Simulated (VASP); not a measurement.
All values below come from HSE06 screened hybrid, VASP's PBE PAW potentials (set 64) (plane waves; VASP).

Input for VASP

INCAR:
```
SYSTEM = La36O53
PREC = Normal
ENCUT = 400
EDIFF = 1E-5
NELM = 50
ALGO = Normal
LREAL = Auto
LASPH = .TRUE.
ISMEAR = 0
SIGMA = 0.05
GGA = PE
LMAXMIX = 6
LWAVE = .FALSE.
LCHARG = .FALSE.
NELMIN = 4
ISYM = 0
NELECT = 712.0
HFSCREEN = 0.2
AEXX = 0.25
LHFCALC = .TRUE.
PRECFOCK = Fast
ISIF = 0
```

**POSCAR**
```
La36O53
11.8208520
  1.0000000093   0.0000000000   0.0000000000
 -0.5000000046   0.8660253257   0.0000000000
  0.0000000000   0.0000000000   1.0420014413
La O
36 53
Cart
  0.1666577851   0.0963527437   0.3907822650
  0.0015904643   0.1962277580   0.1315324413
  0.1666800966   0.0946781489   0.9132371040
 -0.0022886994   0.1898041447   0.6513214908
 -0.0088218068   0.3797287577   0.4008441088
 -0.1625323096   0.4804750837   0.1315481453
 -0.0024506196   0.3833844076   0.9086082731
 -0.1700778570   0.4802927414   0.6513767421
 -0.1664752006   0.6734060806   0.3907602071
 -0.3332964427   0.7697240264   0.1287890797
 -0.1679252413   0.6742507397   0.9132339713
 -0.3332801748   0.7697522999   0.6468391107
  0.4999794708   0.0961640102   0.3911288822
  0.3317424636   0.1963076168   0.1315848543
  0.4976580687   0.0948624481   0.9177894360
  0.3356173953   0.1898325857   0.6513159318
  0.3421728409   0.3797428783   0.4008975848
  0.1666212410   0.4810636567   0.1028269676
  0.3357866049   0.3834317859   0.9085859611
  0.1666454915   0.4810892867   0.6475433215
  0.1667220550   0.6837740661   0.4008617101
  0.0025869227   0.7664435250   0.1315585026
  0.1667026044   0.6763633982   0.9086188676
 -0.0010301657   0.7730589984   0.6513630002
  0.8333567367   0.0961556996   0.3910954060
  0.6666609624   0.1923699914   0.1308398319
  0.8356501001   0.0948297127   0.9177572376
  0.6666758214   0.1923852309   0.6546599248
  0.6666452371   0.3848511057   0.3911157453
  0.4958048245   0.4805064405   0.1315670174
  0.6666519272   0.3874720572   0.9177986916
  0.5033788484   0.4804018845   0.6513432036
  0.4998331854   0.6734000327   0.3907983441
  0.3307703813   0.7664097348   0.1315321978
  0.5013663779   0.6742838565   0.9132531412
  0.3344811393   0.7729586791   0.6513461883
  0.1666972355   0.0963364897   0.1855516420
 -0.0008115616   0.1905906574   0.3369401516
 -0.4984406544   0.8651153718   1.0391673499
  0.1666825102   0.0991580403   0.7010045706
 -0.0007015850   0.1905764140   0.8560201608
  0.9980954727   0.0010232773   0.5237520156
  0.0144037611   0.3931004935   0.1987048262
 -0.1685704473   0.4812533740   0.3369755821
 -0.1563490331   0.2946050913   0.0049365874
 -0.0014960439   0.3839391158   0.7028075470
 -0.1685732042   0.4813081403   0.8560456741
 -0.1636528957   0.2904227292   0.5167283325
 -0.1664895473   0.6734160495   0.1855460322
 -0.3332818543   0.7697089216   0.3383891670
 -0.3332475132   0.5791220515   1.0391658583
 -0.1640284101   0.6719884424   0.7009667957
 -0.3332513237   0.7697553893   0.8522279415
  0.6666081100   0.5749514353   0.5238099923
  0.4997632387   0.0960448753   0.1822572974
  0.3341064763   0.1906604494   0.3369833341
 -0.1681507027   0.8650654570   1.0391614500
  0.5022950785   0.0975545144   0.7071277318
  0.3339831815   0.1906321474   0.8560130389
  0.3353112102   0.0011275397   0.5238049203
  0.3188612089   0.3931982214   0.1987390992
  0.1666210669   0.2881192338   0.0015624049
  0.3348271199   0.3839930560   0.7027229688
  0.1666652362   0.4810546766   0.8618231014
  0.1666603867   0.3090015257   0.5044046997
  0.1667002470   0.6568650637   0.1987602161
 -0.0011185192   0.7712938341   0.3369861156
 -0.0003680970   0.5775269453   0.0015887247
  0.1667204360   0.6752692340   0.7028055573
 -0.0011517788   0.7712726301   0.8560295610
  0.0179519641   0.5669333419   0.5044173982
  0.8335367535   0.0960218482   0.1821911941
  0.6666859747   0.1923828091   0.3352102525
  0.1666206024   0.8539588985   0.0050302292
  0.8310640520   0.0974570201   0.7070904680
  0.6666717263   0.1923652357   0.8665992186
  0.1666044947   0.8624230945   0.5166676343
  0.6666363172   0.3851068070   0.1822157558
  0.5018869889   0.4812490820   0.3369480779
  0.4895926331   0.2945714605   0.0049369455
  0.6666122997   0.3821348723   0.7071811206
  0.5018790745   0.4813760023   0.8560826006
  0.4970467804   0.2903560077   0.5166276241
  0.4998771205   0.6734199363   0.1855155530
  0.3345081260   0.7713414364   0.3369288210
  0.3337012437   0.5775373126   0.0016067748
  0.4974873980   0.6720279353   0.7010985613
  0.3345790930   0.7712496197   0.8560679422
  0.3158807165   0.5672084339   0.5045466244
```

File KPOINTS:
```
Automatic mesh
0
Gamma
1 1 1
0 0 0
```

POTCAR, in this order: La O (PBE.64 set). Program: vasp_gam. Read from the step before: WAVECAR.

What VASP printed:

### OSZICAR
```
       N       E                     dE             d eps       ncg     rms          rms(c)
DAV:   1    -0.887039982217E+03   -0.88704E+03   -0.50783E+01  1416   0.269E+01    0.427E+00
DAV:   2    -0.886921256569E+03    0.11873E+00   -0.30179E+00  1464   0.569E+00    0.279E+00
DAV:   3    -0.886628007402E+03    0.29325E+00   -0.14378E+00  1544   0.311E+00    0.182E+00
DAV:   4    -0.886646202485E+03   -0.18195E-01   -0.29624E-01  1608   0.133E+00    0.133E+00
DAV:   5    -0.886634634280E+03    0.11568E-01   -0.63543E-02  1672   0.678E-01    0.622E-01
DAV:   6    -0.886634595404E+03    0.38876E-04   -0.15920E-02  1656   0.330E-01    0.349E-01
DAV:   7    -0.886634194700E+03    0.40070E-03   -0.39210E-03  1712   0.195E-01    0.239E-01
DAV:   8    -0.886634170674E+03    0.24026E-04   -0.14346E-03  1712   0.107E-01    0.159E-01
DAV:   9    -0.886634175596E+03   -0.49224E-05   -0.37213E-04  1576   0.650E-02    0.101E-01
DAV:  10    -0.886634184658E+03   -0.90620E-05   -0.89119E-05   952   0.334E-02
   1 F= -.88663418E+03 E0= -.88663418E+03  d E =-.422036E-13
```

OUTCAR:
```
------------------------ aborting loop because EDIFF is reached ----------------------------------------
  volume of cell :     1490.55
      direct lattice vectors                 reciprocal lattice vectors
    11.820852110  0.000000000  0.000000000     0.084596270  0.048841684  0.000000000
    -5.910426055 10.237157204  0.000000000     0.000000000  0.097683369  0.000000000
     0.000000000  0.000000000 12.317344821     0.000000000  0.000000000  0.081186328
 POSITION                                       TOTAL-FORCE (eV/Angst)
 -----------------------------------------------------------------------------------
      1.97004      1.13897      4.61938         0.000999     -0.024056     -0.170751
      0.01880      2.31958      1.55483         0.012427     -0.037901      0.136033
      1.97030      1.11918     10.79524        -0.001238     -0.013675     -0.133235
     -0.02705      2.24365      7.69917        -0.021139     -0.020687      0.170557
     -0.10428      4.48872      4.73832        -0.117908     -0.068703     -0.075262
     -1.92127      5.67962      1.55501        -0.026832      0.031314      0.136229
     -0.02897      4.53193     10.74052        -0.011946     -0.006522     -0.144030
     -2.01047      5.67747      7.69983        -0.028400     -0.007903      0.168917
     -1.96788      7.96023      4.61912        -0.020954      0.012405     -0.171288
     -3.93985      9.09879      1.52240         0.000067      0.000104      0.142362
     -1.98502      7.97022     10.79520        -0.011338      0.006695     -0.133365
     -3.93966      9.09913      7.64619        -0.000410     -0.000033      0.149037
      5.91018      1.13674      4.62348        -0.008151     -0.004470     -0.159288
      3.92148      2.32052      1.55545        -0.013040     -0.039934      0.135870
      5.88274      1.12135     10.84905        -0.026472     -0.016132     -0.147570
      3.96728      2.24398      7.69911         0.021653     -0.021338      0.169763
      4.04477      4.48888      4.73895         0.119360     -0.068207     -0.077148
      1.96961      5.68658      1.21550         0.001259      0.001552      0.049980
      3.96928      4.53249     10.74026         0.011303     -0.006508     -0.143668
      1.96989      5.68689      7.65451         0.000408     -0.000268      0.126486
      1.97080      8.08279      4.73853        -0.002019      0.132456     -0.074303
      0.03058      9.06002      1.55513        -0.039007      0.007584      0.135977
      1.97057      7.99519     10.74065        -0.000446      0.012820     -0.143206
     -0.01218      9.13822      7.69967        -0.007627      0.029250      0.169473
      9.85099      1.13664      4.62308         0.007659     -0.005143     -0.159518
      7.88050      2.27398      1.54664         0.000173      0.000084      0.169622
      9.87810      1.12097     10.84867         0.027373     -0.014767     -0.146275
      7.88068      2.27416      7.73864         0.000032      0.000140      0.163388
      7.88031      4.54927      4.62332         0.000222      0.009856     -0.158642
      5.86084      5.68000      1.55523         0.026722      0.030427      0.136368
      7.88039      4.58025     10.84916         0.000701      0.031266     -0.147209
      5.95037      5.67876      7.69943         0.027828     -0.008788      0.169077
      5.90845      7.96016      4.61957         0.020519      0.012729     -0.171337
      3.90999      9.05962      1.55482         0.039471      0.008267      0.136651
      5.92658      7.97061     10.79543         0.010692      0.006955     -0.133744
      3.95385      9.13703      7.69947         0.007084      0.029296      0.169608
      1.97050      1.13878      2.19338         0.001039      0.011425     -0.008085
     -0.00959      2.25294      3.98292        -0.011132      0.019449      0.036960
     -5.89199     10.22640     12.28384         0.009949     -0.005629     -0.001619
      1.97033      1.17213      8.28647        -0.001701      0.013938     -0.051870
     -0.00829      2.25278     10.11889        -0.012275      0.012234      0.011080
     11.79834      0.01210      6.19120        -0.014630      0.008433      0.001267
      0.17026      4.64678      2.34886        -0.004360     -0.006081     -0.008122
     -1.99265      5.68882      3.98334         0.002158     -0.022731      0.034970
     -1.84818      3.48248      0.05835         0.029565      0.018447     -0.003285
     -0.01768      4.53849      8.30778         0.001661      0.009149     -0.040534
     -1.99268      5.68947     10.11919        -0.001817     -0.018082      0.010599
     -1.93452      3.43304      6.10817         0.030582      0.010098     -0.016634
     -1.96805      7.96035      2.19331         0.016864     -0.009961     -0.006185
     -3.93968      9.09862      4.00005         0.001167     -0.000951      0.059576
     -3.93927      6.84572     12.28383        -0.004930      0.023427     -0.002029
     -1.93896      7.94348      8.28602         0.010122     -0.005244     -0.051823
     -3.93931      9.09916     10.07406         0.000074     -0.001329     -0.000908
      7.87988      6.79642      6.19188        -0.001438     -0.017413      0.000458
      5.90763      1.13533      2.15444         0.015438      0.002473     -0.034541
      3.94942      2.25377      3.98343         0.016245      0.024961      0.035694
     -1.98768     10.22581     12.28377        -0.022987     -0.007999     -0.001846
      5.93756      1.15318      8.35885        -0.004878     -0.008087     -0.029629
      3.94797      2.25343     10.11880         0.017530      0.017728      0.011939
      3.96366      0.01333      6.19182         0.014921      0.010009      0.000377
      3.76921      4.64794      2.34927         0.016291     -0.009396     -0.004914
      1.96960      3.40581      0.01847        -0.004593      0.022664      0.018913
      3.95794      4.53913      8.30678        -0.003742      0.001907     -0.038491
      1.97013      5.68648     10.18748         0.006234     -0.002340      0.045641
      1.97007      3.65266      5.96249         0.006034      0.021691     -0.020407
      1.97054      7.76470      2.34952         0.004338      0.006460     -0.008867
     -0.01322      9.11735      3.98346         0.021623      0.008880      0.036054
     -0.00435      6.82686      0.01878         0.024017     -0.014488      0.017870
      1.97078      7.98226      8.30776        -0.007674     -0.006093     -0.039838
     -0.01362      9.11710     10.11900         0.015089      0.010918      0.010468
      0.21221      6.70164      5.96264         0.027291     -0.015025     -0.024502
      9.85311      1.13506      2.15366        -0.017023      0.011054     -0.032555
      7.88080      2.27413      3.96247        -0.007534      0.004311      0.001152
      1.96960     10.09452      0.05946        -0.001435     -0.034472     -0.005701
      9.82389      1.15203      8.35841         0.003661     -0.002096     -0.030277
      7.88063      2.27392     10.24394        -0.007501      0.004079      0.055995
      1.96941     10.19458      6.10745         0.006817     -0.030416     -0.016256
      7.88021      4.55229      2.15395         0.006648     -0.015048     -0.035162
      5.93273      5.68877      3.98301        -0.013098     -0.025269      0.034254
      5.78740      3.48209      0.05836        -0.025077      0.014066     -0.002907
      7.87993      4.51716      8.35948         0.004791      0.008291     -0.029903
      5.93264      5.69027     10.11963        -0.007914     -0.021755      0.011746
      5.87552      3.43226      6.10698        -0.032651      0.018031     -0.017035
      5.90897      7.96040      2.19295        -0.009778     -0.007945     -0.007451
      3.95417      9.11791      3.98279        -0.022852     -0.000396      0.036723
      3.94463      6.82698      0.01899        -0.021304     -0.006846      0.017874
      5.88072      7.94394      8.28758        -0.012832     -0.004769     -0.052060
      3.95501      9.11683     10.11945        -0.016778      0.003230      0.011081
      3.73398      6.70489      5.96417        -0.017240     -0.015663     -0.022812
 -----------------------------------------------------------------------------------
    total drift:                                0.002777     -0.006801     -0.094031
  FREE ENERGIE OF THE ION-ELECTRON SYSTEM (eV)
  ---------------------------------------------------
  free  energy   TOTEN  =      -886.6341846584 eV

  energy  without entropy=     -886.6341846584  energy(sigma->0) =     -886.63418466

  exchange ACFDT corr.  =         0.00000000  see jH, gK, PRB 81, 115126
```
(Selected blocks of OUTCAR.)

The cell is charged, with a uniform compensating background. The supercell is sampled at Γ alone, which is coarse: total energies, pressure and levels can be off, energies of defects by several tenths of an eV.

The cell is a supercell of hexagonal La2O3 (P-3m1) with one oxygen atom removed: an oxygen vacancy of charge +2. The cell's shape comes from a PBE relaxation. The run is not spin-polarised, so no state with unpaired spins was tried.
